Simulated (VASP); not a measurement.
Data:

```
CELL_PARAMETERS angstrom
      3.94530     0.00000     0.00000
      0.00000     3.94530     0.00000
      0.00000     0.00000     3.94530
ATOMIC_POSITIONS crystal
  Ti 0.97465 0.00000 0.00000
  Pt 0.00000 0.50000 0.50000
  Pt 0.50000 0.00000 0.50000
  Pt 0.50000 0.50000 0.00000
```

These are PBE GGA, VASP's PBE PAW potentials (set 64) (plane waves; VASP) values and carry that method's errors. Settings: 480 eV cut-off, 8×8×8 Γ-centred mesh, first-order Methfessel-Paxton smearing of 0.10 eV, potentials Ti_sv Pt.

Task: Give the force on each atom (eV/Å).

Result: 
```tsv
atom	Fx	Fy	Fz
Ti1	0.384	0.000	0.000
Pt2	-0.079	0.000	0.000
Pt3	-0.152	0.000	0.000
Pt4	-0.152	0.000	0.000
```

Task: Give the stress tensor in GPa (positive for a compressed cell).

Result: 
```
0.73  0.00  0.00
0.00  0.56  0.00
0.00  0.00  0.56
```
The pressure is its mean diagonal, 0.61 GPa.

The compound is Pt3Ti in the L1_2 structure. This cell was strained or had an atom moved on purpose.
